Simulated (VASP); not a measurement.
# LiTi (P4/nmm) in VASP: notebook

The runs below take LiTi through single point, relaxation of cell and atoms, with LDA.

All numbers are computed with VASP 6.6.1; they aren't measurements. Logs are shortened: lines on timing, memory, paths and dates and some standing lists are left out, and cuts for length are marked.

**1. The cell of the first run**

The structure is tetragonal, space group P4/nmm (No. 129). Conventional cell: a = 2.795 Å, b = 2.795 Å, c = 7.829 Å, α = 90.00°, β = 90.00°, γ = 90.00°. Ti (site symmetry 4mm) has 8 Ti at 2.69 to 2.80 Å and 4 Li at 2.82 Å within 3.5 Å. Li (site symmetry 4mm) has 12 Li at 2.80 to 3.95 Å and 6 Ti at 2.82 to 3.99 Å within 4.0 Å.

**2. Single point, LDA**

Input file INCAR:

```
  ALGO = Normal
  EDIFF = 1E-7
  ENCUT = 520
  GGA = CA
  ISIF = 2
  ISMEAR = 0
  LASPH = True
  LCHARG = False
  LREAL = False
  LWAVE = False
  NBANDS = 23
  NELM = 80
  PREC = Accurate
  SIGMA = 0.1
```

Input file KPOINTS:

```
k-points
0
Gamma
  6 6 4
```

Input file POSCAR:

```
LiTi
1.0
    2.7952300000      0.0000000000      0.0000000000
    0.0000000000      2.7952300000      0.0000000000
    0.0000000000      0.0000000000      7.8285900000
Ti Li
2 2
Direct
    0.0000000000      0.5000000000      0.8834880000
    0.5000000000      0.0000000000      0.1165120000
    0.0000000000      0.5000000000      0.3732514000
    0.5000000000      0.0000000000      0.6267486000
```

Potentials or basis: VASP PAW LDA potentials, release 64 (Ti_sv, Li_sv).

On the command line:

```
$ cat potpaw_LDA.64/Ti_sv/POTCAR potpaw_LDA.64/Li_sv/POTCAR > POTCAR
$ mpirun -np 1 vasp_std > vasp.out
```

OUTCAR:

```text
EDIFF = 1E-7
   ENCUT = 520
   GGA = CA
   ISIF = 2
   ISMEAR = 0
   LASPH = True
   LREAL = False
   NELM = 80
   PREC = Accurate

 ion  position               nearest neighbor table
   1  0.000  0.500  0.883-   2 2.69   2 2.69   2 2.69   2 2.69
   2  0.500  0.000  0.117-   1 2.69   1 2.69   1 2.69   1 2.69
   3  0.000  0.500  0.373-
   4  0.500  0.000  0.627-

  LATTYP: Found a simple tetragonal cell.
 ALAT       =     2.7952300000
 C/A-ratio  =     2.8006961860

  Lattice vectors:

 A1 = (   2.7952300000,   0.0000000000,   0.0000000000)
 A2 = (   0.0000000000,   2.7952300000,   0.0000000000)
 A3 = (   0.0000000000,   0.0000000000,   7.8285900000)

Analysis of symmetry for initial positions (statically):
=====================================================================
 Subroutine PRICEL returns:
 Original cell was already a primitive cell.

 Routine SETGRP: Setting up the symmetry group for a
 simple tetragonal supercell.

 Subroutine GETGRP returns: Found 16 space group operations
 (whereof  8 operations were pure point group operations)
 out of a pool of 16 trial point group operations.

The static configuration has the point symmetry D_2d.
 The point group associated with its full space group is D_4h.

Analysis of symmetry for dynamics (positions and initial velocities):
=====================================================================
 Subroutine PRICEL returns:
 Original cell was already a primitive cell.

 Routine SETGRP: Setting up the symmetry group for a
 simple tetragonal supercell.

 Subroutine GETGRP returns: Found 16 space group operations
 (whereof  8 operations were pure point group operations)
 out of a pool of 16 trial point group operations.

The dynamic configuration has the point symmetry D_2d.
 The point group associated with its full space group is D_4h.

 Subroutine INISYM returns: Found 16 space group operations
 (whereof  8 operations are pure point group operations),
 and found     1 'primitive' translations

----------------------------------------------------------------------------------------

                                     Primitive cell

  volume of cell :      61.1672

  direct lattice vectors                    reciprocal lattice vectors
     2.795230000  0.000000000  0.000000000     0.357752314  0.000000000  0.000000000
     0.000000000  2.795230000  0.000000000     0.000000000  0.357752314  0.000000000
     0.000000000  0.000000000  7.828590000     0.000000000  0.000000000  0.127736923

  length of vectors
     2.795230000  2.795230000  7.828590000     0.357752314  0.357752314  0.127736923

  position of ions in fractional coordinates (direct lattice)
     0.000000000  0.500000000  0.883488000
     0.500000000  0.000000000  0.116512000
     0.000000000  0.500000000  0.373251400
     0.500000000  0.000000000  0.626748600

  ion indices of the primitive-cell ions
   primitive index   ion index
                 1           1
                 2           2
                 3           3
                 4           4

----------------------------------------------------------------------------------------

 KPOINTS: k-points

Automatic generation of k-mesh.
 Grid dimensions read from file:
 generate k-points for:    6    6    4

 Generating k-lattice:

  Cartesian coordinates                     Fractional coordinates (reciprocal lattice)
     0.059625386  0.000000000  0.000000000     0.166666667  0.000000000  0.000000000
     0.000000000  0.059625386  0.000000000     0.000000000  0.166666667  0.000000000
     0.000000000  0.000000000  0.031934231     0.000000000  0.000000000  0.250000000

  Length of vectors
     0.059625386  0.059625386  0.031934231

  Shift w.r.t. Gamma in fractional coordinates (k-lattice)
     0.000000000  0.000000000  0.000000000

 Subroutine IBZKPT returns following result:
 ===========================================

 Found     30 irreducible k-points:

 Following reciprocal coordinates:
            Coordinates               Weight
  0.000000  0.000000  0.000000      1.000000
  0.166667  0.000000  0.000000      4.000000
  0.333333  0.000000  0.000000      4.000000
  0.500000  0.000000  0.000000      2.000000
  0.166667  0.166667  0.000000      4.000000
  0.333333  0.166667  0.000000      8.000000
[... 16 lines left out ...]
  0.333333  0.000000  0.500000      4.000000
  0.500000  0.000000  0.500000      2.000000
 [... further k-points ...]
   k-points           NKPTS =     30   k-points in BZ     NKDIM =     30   number of bands    NBANDS=     23
   number of dos      NEDOS =    301   number of ions     NIONS =      4
   total plane-waves  NPLWV =  34560
   dimension x,y,z NGX =    24 NGY =   24 NGZ =   60
   dimension x,y,z NGXF=    48 NGYF=   48 NGZF=  120
   ions per type =               2   2
   NGX,Y,Z   is equivalent  to a cutoff of  14.27, 14.27, 12.74 a.u.
   NGXF,Y,Z  is equivalent  to a cutoff of  28.55, 28.55, 25.48 a.u.
 SYSTEM =  unknown system
   PREC   = accura    normal or accurate (medium, high low for compatibility)
   ISTART =      0    job   : 0-new  1-cont  2-samecut
   ICHARG =      2    charge: 1-file 2-atom 10-const
   ISPIN  =      1    spin polarized calculation?
   LNONCOLLINEAR =      F non collinear calculations
   LSORBIT =      F    spin-orbit coupling
   LASPH  =      T    aspherical Exc in radial PAW
   ENCUT  =  520.0 eV  38.22 Ry    6.18 a.u.   5.20  5.20 14.56*2*pi/ulx,y,z
   NELM   =     80;   NELMIN=  2; NELMDL= -5     # of ELM steps
   EDIFF  = 0.1E-06   stopping-criterion for ELM
   LREAL  =      F    real-space projection
   EDIFFG = 0.1E-05   stopping-criterion for IOM
   NSW    =      0    number of steps for IOM
   IBRION =     -1    ionic relax: 0-MD 1-quasi-New 2-CG
   NFREE  =      0    steps in history (QN), initial steepest desc. (CG)
   ISIF   =      2    stress and relaxation
   ISYM   =      2    0-nonsym 1-usesym 2-fastsym
   POTIM  = 0.5000    time-step for ionic-motion
   TEBEG  =    0.0;   TEEND  =   0.0 temperature during run
   PSTRESS=    0.0 pullay stress
   NELECT =      30.0000    total number of electrons
   NUPDOWN=      -1.0000    fix difference up-down
   EMIN   =  10.00;   EMAX   =-10.00  energy-range for DOS
   EFERMI =   0.00;   METHOD = LEGACY
   ISMEAR =     0;   SIGMA  =   0.10  broadening in eV -4-tet -1-fermi 0-gaus
   EFERMI_NEDOS =   21; number of points for ismear=-14 and -15
   IALGO  =     38    algorithm
   IMIX   =      4    mixing-type and parameters
     AMIX     =   0.40;   BMIX     =  1.00
     AMIX_MAG =   1.60;   BMIX_MAG =  1.00
  volume/ion in A,a.u.               =      15.29       103.19
  Fermi-wavevector in a.u.,A,eV,Ry     =   1.291048  2.439727 22.678256  1.666805
  Thomas-Fermi vector in A             =   2.422842
   LORBIT       =      0    0 simple, 1 ext, 2 COOP (PROOUT), +10 PAW based schemes
   GGA     = CA    functional components
   LHFCALC =     F    Hartree Fock is set to
   AEXX    =    0.0000 exact exchange contribution
   IVDW    =     0    specifies the selected vdW correction
   LEPSILON=     F    determine dielectric tensor
   LRPA    =     F    only Hartree local field effects (RPA)
 non-spin polarized calculation
 Gauss-broadening in eV      SIGMA  =   0.10
  energy-cutoff  :      520.00
  volume of cell :       61.17
 maximum number of plane-waves:      1669
 NGX is ok and might be reduce to    24
   NGX = 11   NGY = 11   NGZ = 29

 number of electron      30.0000004 magnetization

 Free energy of the ion-electron system (eV)
  ---------------------------------------------------
  ext. energy  EPLUGINS =         0.00000000
  ---------------------------------------------------
  free energy    TOTEN  =       -20.58378314 eV

  energy without entropy =      -20.56383578  energy(sigma->0) =      -20.57380946

 E-fermi :   5.4405     XC(G=0): -10.2122

 val. band max:        5.4162062610   @ k =   0.3333   0.3333   0.0000
 cond. band min:       5.4859126587   @ k =   0.5000   0.0000   0.2500
 fundamental gap:      0.0697063977
 Fermi energy:         5.4404721978

 k-point     1 :       0.0000    0.0000    0.0000
  band No.  band energies     occupation
      1     -50.6462      2.00000
      2     -50.4410      2.00000
      3     -39.3356      2.00000
      4     -39.2983      2.00000
      5     -27.4509      2.00000
      6     -27.0514      2.00000
[... 15 lines left out ...]
     22       8.6442      0.00000
     23       8.6442      0.00000

 k-point     2 :       0.1667    0.0000    0.0000
  band No.  band energies     occupation
      1     -50.6156      2.00000
      2     -50.4373      2.00000
      3     -39.3281      2.00000
      4     -39.2958      2.00000
      5     -27.4393      2.00000
      6     -27.2326      2.00000
[... 15 lines left out ...]
     22       8.7077      0.00000
     23       8.9343      0.00000

 k-point     3 :       0.3333    0.0000    0.0000
  band No.  band energies     occupation
      1     -50.5436      2.00000
      2     -50.4401      2.00000
      3     -39.3112      2.00000
      4     -39.2926      2.00000
      5     -27.5062      2.00000
      6     -27.5028      2.00000
[... 15 lines left out ...]
     22       8.4264      0.00000
     23       8.9665      0.00000
[... 495 lines left out ...]
 k-point    23 :       0.3333    0.0000    0.5000
  band No.  band energies     occupation
      1     -50.5436      2.00000
      2     -50.4401      2.00000
      3     -39.3112      2.00000
      4     -39.2926      2.00000
      5     -27.5062      2.00000
      6     -27.5028      2.00000
[... 15 lines left out ...]
     22       8.6819      0.00000
     23       8.9653      0.00000

 k-point    24 :       0.5000    0.0000    0.5000
  band No.  band energies     occupation
      1     -50.4744      2.00000
      2     -50.4744      2.00000
      3     -39.2969      2.00000
      4     -39.2969      2.00000
      5     -27.6107      2.00000
      6     -27.6107      2.00000
[... 15 lines left out ...]
     22       8.6879      0.00000
     23       9.5487      0.00000

 [... further k-points ...]

------------------------ aborting loop because EDIFF is reached ----------------------------------------

  FORCE on cell =-STRESS in cart. coord.  units (eV):
  Direction    XX          YY          ZZ          XY          YZ          ZX
  --------------------------------------------------------------------------------------
  -------------------------------------------------------------------------------------
  Total        0.8422400      0.8422400      2.9885891      0.0000000      0.0000000     -0.0000000
  in kB       22.0611329     22.0611329     78.2813205      0.0000000      0.0000000     -0.0000000
  external PRESSURE =      40.8011954 kB  Pullay stress =       0.0000000 kB

 VOLUME and BASIS-vectors are now :
 -----------------------------------------------------------------------------
  energy-cutoff  :      520.00
  volume of cell :       61.17
      direct lattice vectors                 reciprocal lattice vectors
     2.795230000  0.000000000  0.000000000     0.357752314  0.000000000  0.000000000
     0.000000000  2.795230000  0.000000000     0.000000000  0.357752314  0.000000000
     0.000000000  0.000000000  7.828590000     0.000000000  0.000000000  0.127736923

 POSITION                                       TOTAL-FORCE (eV/Angst)
 -----------------------------------------------------------------------------------
      0.00000      1.39762      6.91647         0.000000      0.000000      0.461121
      1.39762      0.00000      0.91212        -0.000000     -0.000000     -0.461121
      0.00000      1.39762      2.92203         0.000000     -0.000000      0.546802
      1.39762      0.00000      4.90656        -0.000000     -0.000000     -0.546802
 -----------------------------------------------------------------------------------
    total drift:                                0.000000      0.000000      0.000000

  FREE ENERGIE OF THE ION-ELECTRON SYSTEM (eV)
  ---------------------------------------------------
  free  energy   TOTEN  =       -20.5837831352 eV

  energy  without entropy=      -20.5638357841  energy(sigma->0) =      -20.57380946
```

Run time: 16 s. Hardware: 1 thread of Intel Xeon 6975P-C (Granite Rapids), shared host; peak memory 0.17 GiB.

Results:

| Item | Value |
| --- | --- |
| Free energy | -20.5838 eV |
| Largest force | 0.547 eV/Å |
| Band gap on the k mesh | zero (bands 15 and 16 overlap by 1.16 eV) |

Forces on the atoms (eV/Å):
```
Ti   0.000  0.000  0.461
Ti   0.000  0.000 -0.461
Li   0.000  0.000  0.547
Li   0.000  0.000 -0.547
```

Caveat: the k points lie up to 0.37 Å⁻¹ apart, too coarse for converged energies and pressures of a metal; the cutoff is under 1.25 times the usual one of these potentials, so pressure, stress and relaxed cells hold a basis-set (Pulay) error.

**3. Relaxation of cell and atoms, LDA**

This run uses another cell than the first one, of 17.20 Å³/atom.

Input file INCAR:

```
SYSTEM = LiTi
PREC = Accurate ; ENCUT = 600
EDIFF = 1E-6 ; ISMEAR = 0
SIGMA = 0.1 ; LREAL = .False.
LASPH = .True. ; NELM = 100
ALGO = Fast ; ISIF = 3
LWAVE = .False. ; LCHARG = .False.
GGA = CA ; IBRION = 2
NSW = 100 ; EDIFFG = -0.005
```

Input file KPOINTS:

```
Automatic mesh
0
Gamma
  12 12 4
  0 0 0
```

Input file POSCAR:

```
LiTi
1.0
    2.7334074500      0.0000000000      0.0000000000
    0.0000000000      2.7334074500      0.0000000000
    0.0000000000      0.0000000000      9.2099617604
Ti Li
2 2
Direct
    0.0000000000      0.5000000000      0.8978867330
    0.5000000000      0.0000000000      0.1021132670
    0.0000000000      0.5000000000      0.3674986452
    0.5000000000      0.0000000000      0.6325013548
```

Potentials or basis: VASP PAW LDA potentials, release 64 (Ti_sv, Li_sv).

On the command line:

```
$ cat potpaw_LDA.64/Ti_sv/POTCAR potpaw_LDA.64/Li_sv/POTCAR > POTCAR
$ mpirun -np 1 vasp_std > vasp.out
```

OUTCAR:

```text
SYSTEM = LiTi
   PREC = Accurate
   ENCUT = 600
   EDIFF = 1E-6
   ISMEAR = 0
   LREAL = .False.
   LASPH = .True.
   NELM = 100
   ISIF = 3
   GGA = CA
   IBRION = 2
   NSW = 100
   EDIFFG = -0.005

 ion  position               nearest neighbor table
   1  0.000  0.500  0.898-   2 2.70   2 2.70   2 2.70   2 2.70
   2  0.500  0.000  0.102-   1 2.70   1 2.70   1 2.70   1 2.70
   3  0.000  0.500  0.367-
   4  0.500  0.000  0.633-

  LATTYP: Found a simple tetragonal cell.
 ALAT       =     2.7334074500
 C/A-ratio  =     3.3694068407

  Lattice vectors:

 A1 = (   2.7334074500,   0.0000000000,   0.0000000000)
 A2 = (   0.0000000000,   2.7334074500,   0.0000000000)
 A3 = (   0.0000000000,   0.0000000000,   9.2099617604)

[... 379 lines left out ...]
  ext. energy  EPLUGINS =         0.00000000
  ---------------------------------------------------
  free energy    TOTEN  =       -20.78551954 eV

  energy without entropy =      -20.76404603  energy(sigma->0) =      -20.77478279

 E-fermi :   4.6210     XC(G=0):  -9.6871

 val. band max:        4.6124013892   @ k =   0.5000   0.0000   0.5000
 cond. band min:       4.6278667886   @ k =   0.0833   0.0000   0.2500
 fundamental gap:      0.0154653994
 Fermi energy:         4.6209679548

 k-point     1 :       0.0000    0.0000    0.0000
  band No.  band energies     occupation
      1     -51.3944      2.00000
      2     -51.1935      2.00000
      3     -40.5653      2.00000
      4     -40.5529      2.00000
      5     -28.2065      2.00000
      6     -27.7335      2.00000
[... 505 lines left out ...]
      6     -28.2853      2.00000
[... 11 lines left out ...]
     18       6.6332      0.00000
     19       6.8935      0.00000

 [... further k-points ...]

------------------------ aborting loop because EDIFF is reached ----------------------------------------

  FORCE on cell =-STRESS in cart. coord.  units (eV):
  Direction    XX          YY          ZZ          XY          YZ          ZX
  --------------------------------------------------------------------------------------
  -------------------------------------------------------------------------------------
  Total       -0.0016731     -0.0016731      0.0073938      0.0000000      0.0000000      0.0000000
  in kB       -0.0392000     -0.0392000      0.1732309      0.0000000      0.0000000      0.0000000
  external PRESSURE =       0.0316103 kB  Pullay stress =       0.0000000 kB
[... 19 lines left out ...]
  FREE ENERGIE OF THE ION-ELECTRON SYSTEM (eV)
  ---------------------------------------------------
  free  energy   TOTEN  =       -20.7855195424 eV

  energy  without entropy=      -20.7640460329  energy(sigma->0) =      -20.77478279

 reached required accuracy - stopping structural energy minimisation
```

CONTCAR:

```text
LiTi
   1.00000000000000
     2.7382863828203208    0.0000000000000000   -0.0000000000000000
     0.0000000000000000    2.7382863828203208    0.0000000000000000
    -0.0000000000000000    0.0000000000000000    9.1200225708761344
  Ti              Li
     2     2
Direct
     0.0000000000000000    0.5000000000000000    0.8971861006768100
     0.5000000000000000    0.0000000000000000    0.1028138993231898
     0.0000000000000000    0.5000000000000000    0.3680833508113110
     0.5000000000000000    0.0000000000000000    0.6319166491886891

  0.00000000E+00  0.00000000E+00  0.00000000E+00
  0.00000000E+00  0.00000000E+00  0.00000000E+00
  0.00000000E+00  0.00000000E+00  0.00000000E+00
  0.00000000E+00  0.00000000E+00  0.00000000E+00
```

Run time: 19 min. Hardware: 1 thread of Intel Xeon 6975P-C (Granite Rapids), shared host; peak memory 0.29 GiB.

What came out:

```
Free energy                           : -20.7855 eV
Relaxed volume                        : 17.10 Å³/atom
Relaxed cell                          : a = 2.738 Å, b = 2.738 Å, c = 9.120 Å, α = 90.00°, β = 90.00°, γ = 90.00°
Space group after relaxing (to 0.1 Å) : P4/nmm (No. 129)
Energy gained by relaxing             : 0.2 meV/atom
Ionic steps                           : 22
Pressure after relaxing               : 0.0 GPa
Largest force after relaxing          : 0.005 eV/Å
Band gap on the k mesh                : zero (bands 15 and 16 overlap by 1.79 eV)
```

Forces on the atoms (eV/Å):
```
Ti   0.000  0.000  0.000
Ti   0.000  0.000  0.000
Li   0.000  0.000  0.005
Li   0.000  0.000 -0.005
```

Step by step:
| step | energy change (eV) | largest force (eV/Å) | pressure (GPa) | volume (Å³) |
| --- | --- | --- | --- | --- |
| 1 | 0.0000 | 0.0078 | -0.21 | 68.81 |
| 2 | -0.0002 | 0.0299 | 0.00 | 68.58 |
| 3 | -0.0002 | 0.0338 | 0.00 | 68.55 |
| 4 | -0.0002 | 0.0409 | 0.08 | 68.48 |
| 5 | -0.0002 | 0.0360 | 0.11 | 68.52 |
| 6 | -0.0002 | 0.0314 | 0.09 | 68.54 |
| 7 | -0.0002 | 0.0037 | -0.06 | 68.64 |
| 8 | -0.0003 | 0.0081 | -0.01 | 68.63 |
| 9 | -0.0003 | 0.0044 | -0.08 | 68.61 |
| 10 | -0.0004 | 0.0057 | -0.05 | 68.56 |
| 11 | -0.0005 | 0.0079 | 0.00 | 68.45 |
| 12 | -0.0005 | 0.0129 | 0.11 | 68.23 |
| 13 | -0.0005 | 0.0102 | 0.06 | 68.37 |
| 14 | -0.0005 | 0.0120 | 0.08 | 68.30 |
| 15 | -0.0005 | 0.0110 | 0.07 | 68.32 |
| 16 | -0.0006 | 0.0129 | 0.00 | 68.35 |
| 17 | -0.0006 | 0.0075 | -0.01 | 68.36 |
| 18 | -0.0006 | 0.0061 | -0.01 | 68.37 |
| 19 | -0.0006 | 0.0071 | -0.01 | 68.39 |
| 20 | -0.0006 | 0.0055 | -0.02 | 68.38 |
| 21 | -0.0006 | 0.0056 | -0.01 | 68.39 |
| 22 | -0.0006 | 0.0050 | 0.00 | 68.38 |

Final structure:
```xyz
4
Lattice="2.7383 0.0000 0.0000 0.0000 2.7383 0.0000 0.0000 0.0000 9.1200" Properties=species:S:1:pos:R:3 pbc="T T T"
Ti    0.0000    1.3691    8.1824
Ti    1.3691    0.0000    0.9377
Li    0.0000    1.3691    3.3569
Li    1.3691    0.0000    5.7631
```

Caveat: the cutoff is under 1.25 times the usual one of these potentials, so pressure, stress and relaxed cells hold a basis-set (Pulay) error.
